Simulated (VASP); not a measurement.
Level of theory: PBE GGA, VASP's PBE PAW potentials (set 64) (plane waves; VASP).

A VASP calculation is set up with these files.

INCAR:
```
ALGO = Normal
EDIFF = 1E-6
ENCUT = 400
GGA = PE
ISIF = 2
ISMEAR = 0
LASPH = .True.
LCHARG = .False.
LMAXMIX = 4
LREAL = .False.
LWAVE = .False.
NELM = 100
PREC = Accurate
SIGMA = 0.136
SYSTEM = PbO2
```

**KPOINTS**
```
K-points
0
G
6 6 8
0 0 0
```

POSCAR:
```
PbO2
4.8880680
  1.0000000000   0.0000000000   0.0000000000
  0.0000000000   1.0000000000   0.0000000000
  0.0000000000   0.0000000000   0.6824878459
Pb O
2 4
direct
  0.0000000000   0.0000000000   0.0000000000
  0.5000000000   0.5000000000   0.5000000000
  0.3074300000   0.3074300000   0.0000000000
  0.6925700000   0.6925700000   0.0000000000
  0.1925700000   0.8074300000   0.5000000000
  0.8074300000   0.1925700000   0.5000000000
```

POTCAR, in this order: Pb_d O (PBE.64 set). Program: vasp_std.

The run wrote:

OSZICAR:
```
       N       E                     dE             d eps       ncg     rms          rms(c)
DAV:   1     0.626683557992E+03    0.62668E+03   -0.23022E+04  3131   0.174E+03
DAV:   2     0.413292665408E+02   -0.58535E+03   -0.56645E+03  3458   0.500E+02
DAV:   3    -0.345215585632E+02   -0.75851E+02   -0.74615E+02  3998   0.211E+02
DAV:   4    -0.372021275334E+02   -0.26806E+01   -0.26739E+01  3722   0.436E+01
DAV:   5    -0.373272849435E+02   -0.12516E+00   -0.12514E+00  4288   0.842E+00    0.141E+01
DAV:   6    -0.314399263644E+02    0.58874E+01   -0.24276E+01  4794   0.594E+01    0.430E+00
DAV:   7    -0.315047305193E+02   -0.64804E-01   -0.17053E+00  3289   0.956E+00    0.277E+00
DAV:   8    -0.314998678564E+02    0.48627E-02   -0.41085E-01  4812   0.751E+00    0.111E+00
DAV:   9    -0.314725682131E+02    0.27300E-01   -0.10942E-01  5056   0.461E+00    0.129E-01
DAV:  10    -0.314738120285E+02   -0.12438E-02   -0.89599E-03  3856   0.654E-01    0.107E-01
DAV:  11    -0.314738233066E+02   -0.11278E-04   -0.44786E-04  4780   0.269E-01    0.271E-02
DAV:  12    -0.314738163267E+02    0.69799E-05   -0.55308E-05  4847   0.894E-02    0.734E-03
DAV:  13    -0.314738148713E+02    0.14554E-05   -0.82112E-06  4398   0.361E-02    0.217E-03
DAV:  14    -0.314738153250E+02   -0.45367E-06   -0.14782E-06  2628   0.119E-02
   1 F= -.31473815E+02 E0= -.31473173E+02  d E =-.128438E-02
```

### OUTCAR
```
------------------------ aborting loop because EDIFF is reached ----------------------------------------
  FORCE on cell =-STRESS in cart. coord.  units (eV):
  Direction    XX          YY          ZZ          XY          YZ          ZX
  --------------------------------------------------------------------------------------
  Total        5.2919263      5.2919263      7.9008636      0.0000000      0.0000000      0.0000000
  in kB      106.3696509    106.3696509    158.8102415      0.0000000      0.0000000      0.0000000
  external PRESSURE =     123.8498477 kB  Pullay stress =       0.0000000 kB
  volume of cell :       79.71
      direct lattice vectors                 reciprocal lattice vectors
     4.888068000  0.000000000  0.000000000     0.204579805  0.000000000  0.000000000
     0.000000000  4.888068000  0.000000000     0.000000000  0.204579805  0.000000000
     0.000000000  0.000000000  3.336047000     0.000000000  0.000000000  0.299755969
 POSITION                                       TOTAL-FORCE (eV/Angst)
 -----------------------------------------------------------------------------------
      0.00000      0.00000      0.00000         0.000000      0.000000      0.000000
      2.44403      2.44403      1.66802         0.000000      0.000000      0.000000
      1.50274      1.50274      0.00000        -0.162540     -0.162540      0.000000
      3.38533      3.38533      0.00000         0.162540      0.162540      0.000000
      0.94130      3.94677      1.66802         0.162540     -0.162540      0.000000
      3.94677      0.94130      1.66802        -0.162540      0.162540      0.000000
 -----------------------------------------------------------------------------------
    total drift:                                0.000000      0.000000      0.000000
  FREE ENERGIE OF THE ION-ELECTRON SYSTEM (eV)
  ---------------------------------------------------
  free  energy   TOTEN  =       -31.4738153250 eV

  energy  without entropy=      -31.4725309458  energy(sigma->0) =      -31.47317314
```
(Selected blocks of OUTCAR.)

At this cut-off the stress carries a Pulay error, which pulls relaxed volumes low.

The structure is a computed database's rutile-type PbO2 entry with its cell rescaled, so the large positive pressure belongs to a compressed cell, not to the equilibrium one; how it stands against other phases isn't given here. The cell was not relaxed at this level.
